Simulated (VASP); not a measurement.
# K2CdBr: single point with r2SCAN

Crystal: K2CdBr.

```xyz
8
Lattice="-6.5162 0.0000 0.0000 0.0000 -4.3398 5.5269 0.0000 4.3398 5.5269" Properties=species:S:1:pos:R:3 pbc="T T T"
K    -4.8871   -1.3306    1.8570
K    -1.6290    1.3306    1.8570
K    -4.8871   -1.1622    9.0729
K    -1.6290    1.1622    9.0729
Br   -4.8871   -2.3600    5.5269
Br   -1.6290    2.3600    5.5269
Cd    0.0000    0.0000    5.4241
Cd   -3.2581    0.0000    5.4241
```

The cell was built by a generator and needn't be a form met in nature.

| Quantity | Value |
| --- | --- |
| Program | VASP 6.6.1 |
| Task | single point |
| Functional | r2SCAN |
| Potentials or basis | VASP PAW PBE potentials, release 64 (K_sv, Br, Cd) |
| Cutoff | 520 eV |
| k mesh | 3 × 3 × 3 |
| Occupations | fermi-dirac, width 0.1 eV |
| Spin | no spin polarisation |

```yaml
Pressure: 0.5 GPa
Largest_force: 2.437 eV/Å
Band_gap_on_the_k_mesh: none (metal or under the smearing width)
```

Forces in eV/Å, atoms in the order of the input:
```
K    0.000  0.026  0.073
K    0.000 -0.026  0.073
K    0.000 -0.159 -0.059
K    0.000  0.159 -0.059
Br   0.000 -2.436  0.051
Br   0.000  2.436  0.051
Cd   0.000  0.000 -0.066
Cd   0.000  0.000 -0.066
```

Stress tensor (GPa, compression positive):
```
 0.13  0.00  0.00
 0.00  3.42  0.00
 0.00  0.00 -2.19
```

Levels at points of the mesh, in eV from the Fermi level:
| k point | band 35 | band 36 | band 37 | band 38 | band 39 | band 40 |
| --- | --- | --- | --- | --- | --- | --- |
| (0.00, 0.00, 0.00) | -2.85 | -0.45 | -0.17 | -0.07 | 1.07 | 1.86 |

Run time: 8.5 min on 1 thread of AMD EPYC 7R13 Processor (Zen 3) (shared host), peak memory 0.43 GiB.

Caveat: the PAW data sets were made with another functional, which shifts forces and pressure a little.
